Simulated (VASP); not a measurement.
Method: PBEsol GGA, VASP's PBE PAW potentials (set 64) (plane waves; VASP).

Input for VASP

**POSCAR**
```
SnO
1
    3.8006912861     0.0000000000     0.0000000000
    0.0000000000     3.8006912861    -0.0000000000
    0.0000000000     0.0000000000     4.7211435247
Sn O
2 2
Direct
  0.5000000000   0.0000000000   0.7543968559
  0.0000000000   0.5000000000   0.2456031441
  0.5000000000   0.5000000000   0.0000000000
  0.0000000000   0.0000000000   0.0000000000
```

### INCAR
```
! general
SYSTEM   =  SnO
PREC     =  Accurate
ENCUT    =  520
LREAL    =  F
LASPH    =  T

! electronic loop
EDIFF    =  1E-6
NELM     =  100
ALGO     =  Normal
LMAXMIX  =  4

! smearing
ISMEAR   =  1
SIGMA    =  0.1

! functional
GGA      =  PS

! ions
IBRION   =  2
NSW      =  60
ISIF     =  3
EDIFFG   =  -0.01

! output
LWAVE    =  F
LCHARG   =  F
```

**KPOINTS**
```
Regular mesh
0
Gamma
 9 9 7
0 0 0
```

POTCAR, in this order: Sn_d O (PBE.64 set). Program: vasp_std.

What VASP printed:

**OSZICAR**
```
       N       E                     dE             d eps       ncg     rms          rms(c)
DAV:   1     0.391301703767E+03    0.39130E+03   -0.20691E+04  2960   0.257E+03
DAV:   2     0.252137852202E+02   -0.36609E+03   -0.35890E+03  3152   0.573E+02
DAV:   3    -0.255012656565E+02   -0.50715E+02   -0.49956E+02  3456   0.190E+02
DAV:   4    -0.273778504027E+02   -0.18766E+01   -0.18748E+01  3288   0.407E+01
DAV:   5    -0.274317099218E+02   -0.53860E-01   -0.53854E-01  3832   0.697E+00    0.108E+01
DAV:   6    -0.242737162835E+02    0.31580E+01   -0.21370E+01  4872   0.504E+01    0.463E+00
DAV:   7    -0.242462572530E+02    0.27459E-01   -0.19876E+00  3344   0.924E+00    0.248E+00
DAV:   8    -0.242362057769E+02    0.10051E-01   -0.54535E-01  4192   0.520E+00    0.102E+00
DAV:   9    -0.242126310060E+02    0.23575E-01   -0.16558E-01  4472   0.403E+00    0.237E-01
DAV:  10    -0.242146519835E+02   -0.20210E-02   -0.20461E-02  4280   0.135E+00    0.220E-01
DAV:  11    -0.242134899481E+02    0.11620E-02   -0.70432E-03  4504   0.812E-01    0.233E-02
DAV:  12    -0.242135813185E+02   -0.91370E-04   -0.84300E-04  3112   0.178E-01    0.478E-02
DAV:  13    -0.242135582318E+02    0.23087E-04   -0.69554E-05  4536   0.867E-02    0.146E-02
DAV:  14    -0.242135544633E+02    0.37685E-05   -0.22296E-05  4248   0.323E-02    0.361E-03
DAV:  15    -0.242135545464E+02   -0.83108E-07   -0.17353E-06  2352   0.977E-03
   1 F= -.24213555E+02 E0= -.24213487E+02  d E =-.242136E+02
       N       E                     dE             d eps       ncg     rms          rms(c)
DAV:   1    -0.242141977561E+02   -0.64329E-03   -0.45950E-02  4448   0.198E+00    0.143E-01
DAV:   2    -0.242138146334E+02    0.38312E-03   -0.15532E-03  4000   0.488E-01    0.573E-02
DAV:   3    -0.242137222541E+02    0.92379E-04   -0.19724E-04  3776   0.288E-01    0.233E-02
DAV:   4    -0.242137083389E+02    0.13915E-04   -0.59540E-05  4440   0.106E-01    0.603E-03
DAV:   5    -0.242137064100E+02    0.19289E-05   -0.10322E-05  3832   0.415E-02    0.204E-03
DAV:   6    -0.242137062989E+02    0.11112E-06   -0.45472E-07  1608   0.112E-02
   2 F= -.24213706E+02 E0= -.24213626E+02  d E =-.151752E-03
       N       E                     dE             d eps       ncg     rms          rms(c)
DAV:   1    -0.242141420144E+02   -0.43560E-03   -0.36296E-02  4448   0.176E+00    0.127E-01
DAV:   2    -0.242138390732E+02    0.30294E-03   -0.12288E-03  3976   0.434E-01    0.508E-02
DAV:   3    -0.242137662621E+02    0.72811E-04   -0.15556E-04  3768   0.256E-01    0.206E-02
DAV:   4    -0.242137551519E+02    0.11110E-04   -0.46997E-05  4408   0.946E-02    0.534E-03
DAV:   5    -0.242137534927E+02    0.16592E-05   -0.81780E-06  3576   0.369E-02    0.181E-03
DAV:   6    -0.242137533966E+02    0.96078E-07   -0.36582E-07  1544   0.100E-02
   3 F= -.24213753E+02 E0= -.24213667E+02  d E =-.198850E-03
       N       E                     dE             d eps       ncg     rms          rms(c)
DAV:   1    -0.242150647142E+02   -0.13112E-02   -0.30263E-02  3688   0.277E+00    0.228E-01
DAV:   2    -0.242139758174E+02    0.10889E-02   -0.44969E-03  3848   0.713E-01    0.755E-02
DAV:   3    -0.242138117593E+02    0.16406E-03   -0.37880E-04  3664   0.412E-01    0.330E-02
DAV:   4    -0.242137746411E+02    0.37118E-04   -0.12162E-04  3992   0.207E-01    0.870E-03
DAV:   5    -0.242137716865E+02    0.29546E-05   -0.28961E-05  4160   0.576E-02    0.466E-03
DAV:   6    -0.242137701781E+02    0.15085E-05   -0.17537E-06  2032   0.147E-02    0.207E-03
DAV:   7    -0.242137700219E+02    0.15620E-06   -0.55119E-07  1520   0.743E-03
   4 F= -.24213770E+02 E0= -.24213682E+02  d E =-.166252E-04
       N       E                     dE             d eps       ncg     rms          rms(c)
DAV:   1    -0.242138809344E+02   -0.11076E-03   -0.24751E-03  3672   0.792E-01    0.650E-02
DAV:   2    -0.242137910210E+02    0.89913E-04   -0.36349E-04  3856   0.205E-01    0.217E-02
DAV:   3    -0.242137774326E+02    0.13588E-04   -0.30923E-05  3680   0.119E-01    0.941E-03
DAV:   4    -0.242137752124E+02    0.22201E-05   -0.97748E-06  3864   0.586E-02    0.244E-03
DAV:   5    -0.242137755481E+02   -0.33562E-06   -0.18719E-06  1864   0.165E-02
   5 F= -.24213776E+02 E0= -.24213688E+02  d E =-.221514E-04
       N       E                     dE             d eps       ncg     rms          rms(c)
DAV:   1    -0.242140859950E+02   -0.31078E-03   -0.15323E-02  4504   0.124E+00    0.105E-01
DAV:   2    -0.242138541586E+02    0.23184E-03   -0.96626E-04  3816   0.316E-01    0.404E-02
DAV:   3    -0.242138148295E+02    0.39329E-04   -0.81912E-05  3752   0.182E-01    0.189E-02
DAV:   4    -0.242138041091E+02    0.10720E-04   -0.27254E-05  4224   0.926E-02    0.487E-03
DAV:   5    -0.242138031139E+02    0.99523E-06   -0.92068E-06  3896   0.360E-02
   6 F= -.24213803E+02 E0= -.24213714E+02  d E =-.275658E-04
```

**OUTCAR**
```
------------------------ aborting loop because EDIFF is reached ----------------------------------------
  FORCE on cell =-STRESS in cart. coord.  units (eV):
  Direction    XX          YY          ZZ          XY          YZ          ZX
  --------------------------------------------------------------------------------------
  Total       -0.0301774     -0.0301774      0.0055371      0.0000000     -0.0000000      0.0000000
  in kB       -0.7061569     -0.7061569      0.1295702      0.0000000     -0.0000000      0.0000000
  external PRESSURE =      -0.4275812 kB  Pullay stress =       0.0000000 kB
  volume of cell :       68.47
      direct lattice vectors                 reciprocal lattice vectors
     3.806678373  0.000000000  0.000000000     0.262696215  0.000000000  0.000000000
     0.000000000  3.806678373  0.000000000     0.000000000  0.262696215 -0.000000000
     0.000000000  0.000000000  4.724970343     0.000000000 -0.000000000  0.211641540
 POSITION                                       TOTAL-FORCE (eV/Angst)
 -----------------------------------------------------------------------------------
      1.90334      0.00000      3.56900        -0.000000      0.000000      0.008322
      0.00000      1.90334      1.15597         0.000000     -0.000000     -0.008322
      1.90334      1.90334      4.72497         0.000000     -0.000000      0.000000
      0.00000      3.80668      0.00000         0.000000      0.000000      0.000000
 -----------------------------------------------------------------------------------
    total drift:                                0.000000     -0.000000      0.000000
  FREE ENERGIE OF THE ION-ELECTRON SYSTEM (eV)
  ---------------------------------------------------
  free  energy   TOTEN  =       -24.2138031139 eV

  energy  without entropy=      -24.2135366864  energy(sigma->0) =      -24.21371430

 reached required accuracy - stopping structural energy minimisation
```
(Selected blocks of OUTCAR.)

### CONTCAR
```
SnO
   1.00000000000000
     3.8066783733610636    0.0000000000000000    0.0000000000000000
     0.0000000000000000    3.8066783733610636    0.0000000000000000
     0.0000000000000000    0.0000000000000000    4.7249703431608285
  Sn              O
     2     2
Direct
     0.5000000000000000    0.0000000000000000    0.7553477100131302
     0.0000000000000000    0.5000000000000000    0.2446522899868698
     0.5000000000000000    0.5000000000000000    1.0000000000000000
     0.0000000000000000    1.0000000000000000    0.0000000000000000
```

### OUTCAR
```
 val. band max:        7.2729351266   @ k =   0.4444   0.4444   0.0000

 cond. band min:       7.5653995468   @ k =   0.4444   0.4444   0.0000


 Fermi energy:         7.2810073245

 k-point     1 :       0.0000    0.0000    0.0000
  band No.  band energies     occupation
      1     -14.6570      2.00000
      2     -14.2231      2.00000
      3     -14.2231      2.00000
      4     -14.2107      2.00000
      5     -14.1717      2.00000
      6     -14.1691      2.00000
      7     -14.1086      2.00000
      8     -14.1080      2.00000
      9     -14.0850      2.00000
     10     -14.0850      2.00000
     11     -12.9112      2.00000
     12     -10.1935      2.00000
     13      -0.3660      2.00000
     14       0.3752      2.00000
     15       0.9422      2.00000
     16       0.9422      2.00000
     17       3.7850      2.00000
     18       4.0979      2.00000
     19       4.0979      2.00000
     20       7.2572      1.39039
     21       9.4171      0.00000
     22      11.7685      0.00000
     23      11.7685      0.00000
     24      11.8750      0.00000

 k-point     2 :       0.1111    0.0000    0.0000
  band No.  band energies     occupation
      1     -14.6500      2.00000
      2     -14.2206      2.00000
      3     -14.2193      2.00000
      4     -14.2100      2.00000
      5     -14.1723      2.00000
      6     -14.1642      2.00000
      7     -14.1535      2.00000
      8     -14.1113      2.00000
      9     -14.0883      2.00000
     10     -14.0858      2.00000
     11     -12.7989      2.00000
     12     -10.2568      2.00000
     13      -0.4344      2.00000
     14       0.4060      2.00000
     15       1.0181      2.00000
     16       1.0248      2.00000
     17       3.5944      2.00000
     18       3.9771      2.00000
     19       3.9849      2.00000
     20       7.2638      1.28687
     21       9.7850      0.00000
     22      10.7959      0.00000
     23      11.8485      0.00000
     24      12.2217      0.00000
...
```

Without a dispersion term in the relaxation, distances and binding between the weakly bound layers, chains or molecules are unreliable, and so is what depends on them. Unless said otherwise, spin-orbit coupling is left out, though it shifts the bands of the heavy elements here.

The compound is SnO in the litharge structure. This run relaxes it. At this level it comes out as a metal: band 20 is partly empty at Γ, so the printed "val. band max" and "cond. band min" don't bound a real gap. Symmetry was kept, so distortions that lower it aren't found. The start is the result of an earlier pass.
